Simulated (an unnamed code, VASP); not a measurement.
# ZnS (honeycomb ZnS monolayer) in two plane-wave programs

Wanted: the spread between two codes on one cell, functional and k mesh. The structure shown is the end of the unnamed-code relaxation below.

Method: plane waves, with VASP 6.6.1 beside it; PBE with D3(BJ), in the unnamed code.

**1. Set-up**

The cell holds 2 atoms: 1 S and 1 Zn. Its edges and angles: a = 3.870 Å, b = 3.870 Å, c = 31.000 Å, α = 90.0°, β = 90.0°, γ = 120.0°. Vacuum lies along c.

**2. The unnamed code: relaxation, PBE with D3(BJ)**

The unnamed code runs on its PAW soft_1 files.

This run makes the geometry at which the two programs are then compared.

File input.yaml:

```yaml
crystal:
  lattice:
    - [3.89, 0.0, 0.0]
    - [-1.945, 3.3688388207, 0.0]
    - [0.0, 0.0, 31.0]
  atoms:
    - { symbol: S, position: [0.6666666667, 0.3333333333, 0.5] }
    - { symbol: Zn, position: [0.3333333333, 0.6666666667, 0.5] }
  periodic: [true, true, false]
kpoints:
  mp_grid: { grid: [12, 12, 1] }
hamiltonian:
  xc: pbe
  dispersion: d3bj
  pseudopotentials: { kind: paw, paw: { folder: soft_1 } }
scf:
  occupations: { method: fermi_dirac, width: 0.05 }
  convergence: { dr2_threshold: 1.0e-09 }
relax:
  f_tol: 0.004
  max_steps: 90
  cell: {}
output:
  write_potential: true
  write_density: true
  volumetric_format: npy
```

The run is started by

```sh
$ dft run input.yaml --threads 2 --pin off --max-ram 3072MiB --backend cpu --events-out ev --progress --plain --runs-dir out
```

Numbers of over 12 decimals in the logs are rounded to 6 here.

What it wrote:

```text
Warning: relax.cell: scf.convergence.dr2_threshold = 1e-9 eV is looser than the 2e-10 eV advised for a relaxation that steers and ends on the stress (1e-10 eV for each atom of the cell: 2). What an SCF threshold leaves in a stress goes as its square root, and in the free energy as the threshold itself, and one threshold admits the most on a small cell: [figures from the program's tests cut] Set scf.convergence.dr2_threshold to 2e-10 eV or tighter. The threshold is an SCF's pass mark: one that does not reach it within its budget of iterations ends unconverged, or closes short of it on a stop that the run arms, and scf.convergence.dr2_threshold's page says what that costs each kind of run
Engine: dft, aarch64-unknown-linux-gnu
Pseudopotentials: kind: paw
Pseudopotential: S, paw, valence charge 6, recommended cutoff 420 eV (normal), soft_1/S.paw
Pseudopotential: Zn, paw, valence charge 12, recommended cutoff 420 eV (normal), soft_1/Zn.paw
Functional definition: PBE
  parameter kappa = 0.804
  parameter beta = 0.066725
  exchange = pbe_x(kappa = kappa, mu = beta*pi^2/3)
  correlation = pbe_c(beta = beta)
Crystal: 2 atoms, lattice volume = 406.248 Å³
Basis set: ecut = 420 eV, 7999 PW (Γ), exchange–correlation on 54×54×432 points (8 copies of the dense FFT grid, shifted against one another)
Bands: 13, of which v1, the nominal top of the filled ones, is band 9 counted from 1 (8 counted from 0)
Symmetry: 12 space group operations
Space group: P-6m2 (ITA 187), of the structure as read, at distance tolerance 7.4e-5 Å
k-points: 19 of 144 (time reversal used)
Non-local potential: S, projectors of the file, l = 0: 2, l = 1: 2, l = 2: 1
Non-local potential: Zn, projectors of the file, l = 0: 2, l = 1: 2, l = 2: 3, l = 3: 1
PAW form: soft (Blöchl's): semilocal exchange-correlation on the pseudo side does not see the compensation charge
PAW one-centre angular grid: S, 110 points (default); XC on 64 Gauss nodes
PAW one-centre angular grid: Zn, 590 points (default); XC on 64 Gauss nodes
Initial density: superposition of atomic densities (neutral atoms: chi_scale 0, normalization atom)
Initial wavefunctions: pseudopotential atomic-orbital guess
Functional: x = pbe(κ = 0.804, μ = 0.219515), c = pbe(β = 0.066725)
SCF iter   1: F=—  HF=-4223.166638 eV  |F-HF|=—  |Δ(HF+E_count)|=         —  Δρ=1.66e-2  dr2=1.97e0  ethr=3.10e-3  ⟨swp⟩=12.9  Hψ=2684  notcnv=0
preconditioner: auto → none  [insulator: Δε(μ)=2.902 eV  Ē_g=10.796 eV  σ=0.050 eV  W_gap=1.00  n_scr=16 (ndim 8)  ℏωp=7.8 eV  f_vac=0.840  D(μ)=0.00/eV (n_scr^D=0)  ε∞_Penn≈1.5]
SCF iter   2: F=—  HF=-4222.640473 eV  |F-HF|=—  |Δ(HF+E_count)|=   5.26e-1  Δρ=1.19e-2  dr2=3.24e-1  ethr=3.10e-3  ⟨swp⟩=4.2  Hψ=797  notcnv=0
SCF iter   3: F=—  HF=-4222.545485 eV  |F-HF|=—  |Δ(HF+E_count)|=   9.50e-2  Δρ=3.36e-3  dr2=3.54e-2  ethr=1.80e-3  ⟨swp⟩=3.1  Hψ=654  notcnv=0
SCF iter   4: F=—  HF=-4222.539931 eV  |F-HF|=—  |Δ(HF+E_count)|=   5.55e-3  Δρ=2.20e-3  dr2=9.25e-3  ethr=1.97e-4  ⟨swp⟩=3.2  Hψ=805  notcnv=0
SCF iter   5: F=—  HF=-4222.539156 eV  |F-HF|=—  |Δ(HF+E_count)|=   7.74e-4  Δρ=2.78e-4  dr2=1.55e-4  ethr=5.14e-5  ⟨swp⟩=2.1  Hψ=449  notcnv=0
SCF iter   6: F=—  HF=-4222.539172 eV  |F-HF|=—  |Δ(HF+E_count)|=   1.55e-5  Δρ=8.72e-5  dr2=1.51e-5  ethr=8.59e-7  ⟨swp⟩=2.5  Hψ=449  notcnv=0
SCF iter   7: F=—  HF=-4222.539191 eV  |F-HF|=—  |Δ(HF+E_count)|=   1.87e-5  Δρ=5.80e-6  dr2=9.66e-8  ethr=8.39e-8  ⟨swp⟩=2.4  Hψ=463  notcnv=0
SCF iter   8: F=—  HF=-4222.539216 eV  |F-HF|=—  |Δ(HF+E_count)|=   2.54e-5  Δρ=2.54e-6  dr2=2.53e-8  ethr=5.37e-10  ⟨swp⟩=3.4  Hψ=588  notcnv=0
SCF iter   9: F=—  HF=-4222.539216 eV  |F-HF|=—  |Δ(HF+E_count)|=   6.13e-9  Δρ=9.25e-7  dr2=3.24e-9  ethr=1.41e-10  ⟨swp⟩=2.5  Hψ=450  notcnv=0
SCF iter  10: F=-4222.539216 eV  HF=-4222.539216 eV  |F-HF|=4.73e-11  |Δ(HF+E_count)|=  7.28e-10  Δρ=2.12e-7  dr2=1.46e-10  ethr=5.56e-12  ⟨swp⟩=10.6  Hψ=1833  notcnv=0
SCF 1 converged in 10 iterations: F = -4222.539216 eV  dr2 = 1.46e-10
  greatest PAW one-centre occupation: 0.986 electrons in one spin orbital (limit 2), on the Zn atom at site 1 (counted from 0), in its partial waves of l = 2
relax step   1: F+E_penalty+E_count = -4222.53921610 eV  Δ(F+E_penalty+E_count) = +0.000e0 eV  max|allowed force component| = 2.035e-16 eV/Å  Δτ_max = 0.0000 Å  P = -0.464 N/m  Ω = 406.248 Å³  fix = [c, alpha, beta]  reactions: c -0.000 N/m  (10 SCF iters, accepted)
[...]
relax step   2: F+E_penalty+E_count = -4222.54061073 eV  Δ(F+E_penalty+E_count) = -1.395e-3 eV  max|allowed force component| = 2.405e-16 eV/Å  Δτ_max = 0.0000 Å  P = -0.270 N/m  Ω = 404.469 Å³  energy of the carried Pulay correction = +7.924e-5 eV  fix = [c, alpha, beta]  reactions: c -0.000 N/m  (6 SCF iters, accepted)
[...]
relax step   3: F+E_penalty+E_count = -4222.54137181 eV  Δ(F+E_penalty+E_count) = -7.611e-4 eV  max|allowed force component| = 1.480e-16 eV/Å  Δτ_max = 0.0000 Å  P = +0.007 N/m  Ω = 402.020 Å³  energy of the carried Pulay correction = +1.890e-4 eV  fix = [c, alpha, beta]  reactions: c +0.000 N/m  (6 SCF iters, accepted)
[...]
relax step   4: F+E_penalty+E_count = -4222.54118272 eV  Δ(F+E_penalty+E_count) = +1.891e-4 eV  max|allowed force component| = 1.110e-16 eV/Å  Δτ_max = 0.0000 Å  P = +0.007 N/m  Ω = 402.020 Å³  fix = [c, alpha, beta]  reactions: c +0.000 N/m  stress off target by 7.16e-3 N/m on what of the cell is left free  SCF on the basis re-selected at this cell (its energy is not comparable with the rows above)  (5 SCF iters)
basis re-selected at this cell: Δ(F+E_penalty+E_count) = +1.891e-4 eV, ΔP = -0.000 N/m vs the last step (what re-selecting the basis moved, of the pressure what is left beyond the Pulay correction that the steps carried, after the strain that the cell walked since its last selection, with what the two solves' SCF thresholds leave and, on support functions, any second-order correction that the steps lacked; it is no m [...]
SCF converged after 5 iterations
Free energy (F): -4222.541183 eV
Harris-Foulkes:  -4222.541183 eV  (|F-HF|=1.09e-11)
Internal energy: -4222.541183 eV  (E = F + TS)
E sigma→0 (E₀):  -4222.541183 eV
Fermi energy:    -4.695251 eV
--- Per-component energies (eV) ---
  E_band       = -200.452878
  E_kinetic    = 252.651157
  E_local      = -18436.958936  (includes V_loc(G=0)·N_el)
  E_nonlocal   = 853.918277
  E_hartree    = 8845.973416
  E_xc         = -166.757160
  E_vxc        = -132.807182  (∫ρ·V_xc dr)
  E_paw        = -2505.997417  (= ΣΔE_a)
  E_vpaw       = -429.202728  (= ΣTr[D̂ρ^β])
  E_aug_tail   = -0.000260  (compensation charges beyond the density's cutoff)
  E_ewald      = 6934.888247
  E_disp       = -0.258507  (pairwise vdW)
  E_smearing   = -0.000000  (= −TS)
  E_closure    = 0.000000  (closes the sum)
  Σ components = -4222.541183   (vs F -4222.541183, Δ=0.00e0)
--- Forces (eV/Å), atoms counted from 1 ---
  atom   1  S      0.00000000     0.00000000     0.00000000
  atom   2  Zn     0.00000000    -0.00000000     0.00000000
  max |Σ_I F_I| component: 7.40e-17 eV/Å
--- 2D stress c σ (N/m, compression-positive) ---
        0.007159      -0.000000      -0.000000
        0.000000       0.007159       0.000000
       -0.000000       0.000000       0.000000
  P = ½ c Tr σ = 0.0072 N/m
--- Band table (eV; the first three rows and the last of 19) ---
  k-point 0: bands = [... 5 lower, -11.5659, -7.6501, -6.0202, -6.0202, -3.4287, -0.5218 (-0.5220°), -0.4252, 0.2975]
  k-point 1: bands = [... 5 lower, -11.5625, -7.5781, -6.5097, -6.1449, -2.9955, -0.4155 (-0.4157°), -0.3752, 0.3901]
  k-point 2: bands = [... 5 lower, -11.5534, -7.4672, -7.3736, -6.4620, -2.2757, -0.2819 (-0.2819°), -0.1675, 0.6156]
  k-point 18: bands = [... 5 lower, -11.2831, -10.0239, -9.0735, -6.1351, -1.1497, 0.5260, 1.6204, 2.6742]
  ° read free of the cell's end (the report's vacuum.weakly_bound_levels)
--- Relaxed structure (3 steps of the walk, 3 accepted, 1 SCFs on fresh bases) ---
  F+E_penalty+E_count = -4222.54118272 eV   max|allowed force component| = 1.110e-16 eV/Å   (the final SCF, on the basis selected at the relaxed cell)
  cell:  # Å, volume = 402.0199 Å³
    - [3.869703, -1.1267220685853492e-18, 0]
    - [-1.934851, 3.351261, 0]
    - [0, 0, 31.0]
  atoms:
    - { symbol: S, position: [0.666667, 0.333333, 0.5] }
    - { symbol: Zn, position: [0.333333, 0.666667, 0.5] }
```

Run time: 26 s. Hardware: 2 threads of Arm Neoverse V1, shared host; peak memory 0.55 GiB.

**3. VASP: single point, PBE with D3(BJ)**

The same cell, functional, mesh and smearing now go to VASP, with its own data sets.

Lines of VASP's logs that name or quote its potential files are left out.

File INCAR:

```
SYSTEM = ZnS
PREC = Accurate
ENCUT = 400
EDIFF = 1E-06
NELM = 120
ISMEAR = -1
SIGMA = 0.05
LREAL = .FALSE.
ALGO = Normal
GGA = PE
IVDW = 12
NBANDS = 15
LORBIT = 11
LWAVE = .FALSE.
LCHARG = .FALSE.
ISIF = 2
LDIPOL = .TRUE.
IDIPOL = 3
DIPOL = 0.5 0.5 0.5
LVHAR = .TRUE.
LASPH = .TRUE.
GGA_COMPAT = .FALSE.
EFERMI = MIDGAP
NELMDL = -8
```

File POSCAR:

```
ZnS
1.0
    3.8697027796      0.0000000000      0.0000000000
   -1.9348513898      3.3512609123      0.0000000000
    0.0000000000      0.0000000000     31.0000000000
S Zn
1 1
Direct
    0.6666666667      0.3333333333      0.5000000000
    0.3333333334      0.6666666666      0.5000000000
```

File KPOINTS:

```
Automatic mesh
0
Gamma
12 12 1
0 0 0
```

The projector-augmented-wave data sets are S and Zn (PBE family, release 64).

The run is started by

```sh
$ mpirun -np 1 vasp_std
```

What it wrote:

```text
[banner, memory and clock lines left out]
running    1 mpi-ranks, on    1 nodes
 distrk:  each k-point on    1 cores,    1 groups
 distr:  one band on    1 cores,    1 groups

 POSCAR found type information on POSCAR S Zn
 POSCAR found :  2 types and       2 ions
 LDA part: xc-table for (Slater+PW92), standard interpolation
 POSCAR, INCAR and KPOINTS ok, starting setup
 FFT: planning ... GRIDC
 FFT: planning ... GRID_SOFT
 FFT: planning ... GRID
 WAVECAR not read
 entering main loop
       N       E                     dE             d eps       ncg     rms          rms(c)
DAV:   1     0.805259535444E+02    0.80526E+02   -0.53151E+03   666   0.656E+02
DAV:   2     0.453438829327E+01   -0.75992E+02   -0.72094E+02   727   0.168E+02
DAV:   3    -0.668616892398E+01   -0.11221E+02   -0.11168E+02   663   0.548E+01
DAV:   4    -0.701039312957E+01   -0.32422E+00   -0.32373E+00   752   0.115E+01
DAV:   5    -0.701713635059E+01   -0.67432E-02   -0.67418E-02   718   0.166E+00
DAV:   6    -0.701739722018E+01   -0.26087E-03   -0.26087E-03   760   0.336E-01
DAV:   7    -0.701741083499E+01   -0.13615E-04   -0.13615E-04   738   0.744E-02
DAV:   8    -0.701741167932E+01   -0.84433E-06   -0.84426E-06   750   0.183E-02    0.680E+00
DAV:   9    -0.640873114471E+01    0.60868E+00   -0.13945E+00   933   0.341E+01    0.526E+00
DAV:  10    -0.640168359964E+01    0.70475E-02   -0.89137E-01   787   0.608E+00    0.237E+00
DAV:  11    -0.639460515525E+01    0.70784E-02   -0.33073E-02   800   0.183E+00    0.505E-01
DAV:  12    -0.639427880690E+01    0.32635E-03   -0.76432E-03   809   0.114E+00    0.121E-01
DAV:  13    -0.639441160044E+01   -0.13279E-03   -0.45780E-04   746   0.379E-01    0.732E-02
DAV:  14    -0.639443778155E+01   -0.26181E-04   -0.24630E-04   738   0.155E-01    0.216E-02
DAV:  15    -0.639446308227E+01   -0.25301E-04   -0.17978E-05   739   0.383E-02    0.212E-02
DAV:  16    -0.639459759128E+01   -0.13451E-03   -0.32143E-05   696   0.538E-02    0.241E-02
DAV:  17    -0.639461350286E+01   -0.15912E-04   -0.12233E-06   564   0.903E-03    0.167E-02
DAV:  18    -0.639476828981E+01   -0.15479E-03   -0.10095E-05   647   0.158E-02    0.212E-03
DAV:  19    -0.639480166826E+01   -0.33378E-04   -0.15901E-06   613   0.549E-03    0.106E-03
DAV:  20    -0.639483472512E+01   -0.33057E-04   -0.77904E-07   557   0.726E-03    0.179E-03
DAV:  21    -0.639484831714E+01   -0.13592E-04   -0.38525E-07   613   0.306E-03    0.770E-04
DAV:  22    -0.639485265208E+01   -0.43349E-05   -0.89804E-08   586   0.116E-03    0.362E-04
DAV:  23    -0.639485465572E+01   -0.20036E-05   -0.60849E-08   523   0.954E-04    0.147E-04
DAV:  24    -0.639485517059E+01   -0.51486E-06   -0.95637E-09   565   0.915E-04
   1 F= -.66533989E+01 E0= -.66533989E+01  d E =-.409586E-12
```

From OUTCAR (step 3):

```text
ion  position               nearest neighbor table
   1  0.667  0.333  0.500-   2 2.23   2 2.23   2 2.23
   2  0.333  0.667  0.500-   1 2.23   1 2.23   1 2.23

  LATTYP: Found a hexagonal cell.
 ALAT       =     3.8697027796
 C/A-ratio  =     8.0109511675

 Subroutine GETGRP returns: Found 12 space group operations
 (whereof 12 operations were pure point group operations)

The static configuration has the point symmetry D_3h.

 Found     19 irreducible k-points:

   k-points           NKPTS =     19   k-points in BZ     NKDIM =     19   number of bands    NBANDS=     15

   dimension x,y,z NGX =    28 NGY =   28 NGZ =  210
   dimension x,y,z NGXF=    56 NGYF=   56 NGZF=  420

   ENCUT  =  400.0 eV  29.40 Ry    5.42 a.u.   6.31  6.31 50.55*2*pi/ulx,y,z

   NELECT =      18.0000    total number of electrons

 k-points in reciprocal lattice and weights: Automatic mesh
   0.00000000  0.00000000  0.00000000       0.007
   0.08333333  0.00000000  0.00000000       0.042
   0.16666667  0.00000000  0.00000000       0.042
   0.25000000  0.00000000  0.00000000       0.042
   0.33333333  0.00000000  0.00000000       0.042
   0.41666667 -0.00000000  0.00000000       0.042
   0.50000000  0.00000000  0.00000000       0.021
   0.08333333  0.08333333  0.00000000       0.042
   0.16666667  0.08333333  0.00000000       0.083
[...]
0.33333333  0.25000000  0.00000000       0.083
   0.33333333  0.33333333  0.00000000       0.014

 dipolmoment           0.000000      0.000000     -0.000000 electrons x Angstroem

 average (electrostatic) potential at core
       1 -95.3642       2 -43.4704

 E-fermi :  -3.9702

 k-point     1 :       0.0000    0.0000    0.0000
  band No.  band energies     occupation
    ...
      5     -10.9180      2.00000
      6     -10.8161      2.00000
      7      -6.9015      2.00000
      8      -5.2704      2.00000
      9      -5.2704      2.00000
     10      -2.6700      0.00000
     11       0.2414      0.00000
     12       0.3359      0.00000
     13       0.7839      0.00000
     14       0.9811      0.00000
    ...

 k-point     2 :       0.0833    0.0000    0.0000
  band No.  band energies     occupation
    ...
      5     -10.9193      2.00000
      6     -10.8127      2.00000
      7      -6.8298      2.00000
      8      -5.7599      2.00000
      9      -5.3945      2.00000
     10      -2.2361      0.00000
     11       0.3480      0.00000
     12       0.3857      0.00000
     13       0.8772      0.00000
     14       1.0623      0.00000
    ...

 k-point     3 :       0.1667    0.0000    0.0000
  band No.  band energies     occupation
    ...
      5     -10.9227      2.00000
      6     -10.8036      2.00000
      7      -6.7172      2.00000
      8      -6.6257      2.00000
      9      -5.7102      2.00000
     10      -1.5152      0.00000
     11       0.4776      0.00000
     12       0.5968      0.00000
     13       1.1501      0.00000
     14       1.2977      0.00000
    ...

 Edisp (eV)   -0.25854

  Total       0.01518     0.01518    -0.06647     0.00000     0.00000     0.00000
  in kB       0.06048     0.06048    -0.26490     0.00000     0.00000     0.00000
  external pressure =       -0.05 kB  Pullay stress =        0.00 kB

  energy-cutoff  :      400.00
  volume of cell :      402.02
      direct lattice vectors                 reciprocal lattice vectors
     3.869702780  0.000000000  0.000000000     0.258417780  0.149197575  0.000000000
    -1.934851390  3.351260912  0.000000000     0.000000000  0.298395149  0.000000000
     0.000000000  0.000000000 31.000000000     0.000000000  0.000000000  0.032258065

 POSITION                                       TOTAL-FORCE (eV/Angst)
 -----------------------------------------------------------------------------------
      1.93485      1.11709     15.50000        -0.000000     -0.000000      0.000000
      0.00000      2.23417     15.50000         0.000000      0.000000      0.000000
 -----------------------------------------------------------------------------------
    total drift:                               -0.000003      0.000002      0.000000

  FREE ENERGIE OF THE ION-ELECTRON SYSTEM (eV)
  ---------------------------------------------------
  free  energy   TOTEN  =        -6.6533988904 eV

  energy  without entropy=       -6.6533988904  energy(sigma->0) =       -6.65339889

 vacuum level on the upper side and lower side of the slab         0.752         0.752

 total charge
# of ion       s       p       d       tot
------------------------------------------
    1        1.306   2.450   0.000   3.756
    2        0.557   0.469   9.792  10.818
--------------------------------------------------
tot          1.863   2.919   9.792  14.574

[... 3 further parts left out ...]
```

**4. Comparison**

Known differences besides the potentials themselves: the unnamed code cuts the interaction across the vacuum, VASP repeats the sheet with a dipole correction (LDIPOL); the cutoff is 420 eV in the unnamed code and 400 eV in VASP. Total energies have different zeros and are not compared.

Both answers:

```csv
quantity,unnamed code,VASP,difference
gap on the k mesh (eV),2.592,2.600,-0.009
```

A gap on the mesh is an upper bound, since the band edges may lie between its points. Where the cell holds vacuum, a pressure given here is an average over it and none of the material.

**5. Results**

- difference in gap on the k mesh (single point, PBE with D3(BJ)): -0.0088 eV

In words: The difference in gap on the k mesh is -0.0088 eV (single point, PBE with D3(BJ)), within the 0.08 eV picked in this series as the mark of a large difference. Such differences can come from data sets, numerical settings and the points named under the comparisons, not from the functional's error against experiment.

[Lines on the potential files, build, host, timing and source positions are cut from VASP's logs without a mark.]

[Logs are printed without paths, hosts, clocks, repeated set-up lines and the standing remarks that a program may print on its own settings, such as how far it seeks lower states.]

[Hosts, paths, dates, database ids (printed as entryN), source tags and the programs' standing remarks are cut or masked in the printed files.]

[VASP runs that did not converge can be left out without a line of their own.]
